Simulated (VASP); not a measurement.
```yaml
crystal:
  lattice:
    - [0.00000, 2.97000, 2.97000]
    - [2.97000, 0.00000, 2.97000]
    - [2.97000, 2.97000, 0.00000]
  atoms:
    - { symbol: Pb, position: [0.00000, 0.00000, 0.00000] }
    - { symbol: S, position: [0.50000, 0.50000, 0.50000] }
```

The base run (VASP): PBE GGA, plane waves, VASP's PBE PAW potentials (set 64). Numerical set-up: 400 eV cut-off, 7×7×7 Γ-centred mesh, Gaussian smearing of 0.050 eV, potentials Pb_d S.

The base run took about 8 core-seconds. Times come from single runs on busy shared machines, so they are rough: good to a factor of about 2.

Pressures at a finite cut-off hold a Pulay part. The rows at 400, 520 and 800 eV with the base run's potentials show how far the pressure moves with the cut-off.

| setting | cost over the base run | electronic steps | bands | pressure (GPa) |
|---|---|---|---|---|
| ENCUT = 520, POTCAR Pb S (PBE.64 set) | within a factor of 2 | 13 | 9 | 1.53 |
| base run | reference | 13 | 14 | 1.85 |
| ENCUT = 520 | within a factor of 2 | 12 | 14 | 1.83 |
| ENCUT = 800, POTCAR Pb_d S_h (PBE.64 set) | about 2 times | 12 | 14 | 1.89 |
| ENCUT = 800 | about 2 times | 12 | 14 | 1.88 |

Left out are runs that failed, have no time on record or changed the cell.

The compound is PbS in the rock salt structure. The cell was not relaxed at this level.
